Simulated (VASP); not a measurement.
OSZICAR of a VASP run on a 20-atom slab of Tl, with ENCUT = 150 and the 5d electrons in the valence:

**OSZICAR**
```
       N       E                     dE             d eps       ncg     rms          rms(c)
DAV:   1     0.603713975488E+03    0.60371E+03   -0.76312E+04  4216   0.538E+02
DAV:   2    -0.157208062802E+02   -0.61943E+03   -0.59852E+03  3028   0.153E+02
DAV:   3    -0.416925465825E+02   -0.25972E+02   -0.25443E+02  3104   0.243E+01
DAV:   4    -0.422278569722E+02   -0.53531E+00   -0.53328E+00  3144   0.312E+00
DAV:   5    -0.422414826174E+02   -0.13626E-01   -0.13618E-01  3244   0.480E-01    0.382E+01
DAV:   6    -0.287068410892E+02    0.13535E+02   -0.24453E+01  2952   0.141E+01    0.151E+01
DAV:   7    -0.266134140333E+02    0.20934E+01   -0.86485E+00  2992   0.754E+00    0.403E+00
DAV:   8    -0.265705282993E+02    0.42886E-01   -0.29456E-01  3012   0.185E+00    0.806E-01
DAV:   9    -0.265629893195E+02    0.75390E-02   -0.38947E-02  3060   0.433E-01    0.195E-01
DAV:  10    -0.265629742299E+02    0.15090E-04   -0.32010E-03  3060   0.126E-01    0.107E-01
DAV:  11    -0.265624140659E+02    0.56016E-03   -0.12943E-03  2248   0.703E-02    0.529E-02
DAV:  12    -0.265623758832E+02    0.38183E-04   -0.52865E-04  2040   0.445E-02
   1 F= -.26562376E+02 E0= -.26144672E+02  d E =-.835408E+00
```

### Question
Which electronic solver shows in the log?

### Answer
It is blocked Davidson (ALGO = Normal, or the opening steps of other solvers). The INCAR had ALGO = Normal.

### Question
Can the final energy be trusted as converged?

### Answer
Only the electronic loop is converged: it met its threshold. The energy itself can't be trusted, since the cutoff of 150 eV is far too low for Tl with its 5d electrons in the valence, and the log doesn't show this. It stopped with EDIFF = 1E-04, NELM = 100 (LDA (Ceperley-Alder, Perdew-Zunger), plane waves, VASP's LDA PAW potentials (set 64)).  The cell holds a wide vacuum, so values per volume refer to the whole cell.

The cell is a slab of five atomic layers with vacuum, built from a database entry that may be metastable or hypothetical.
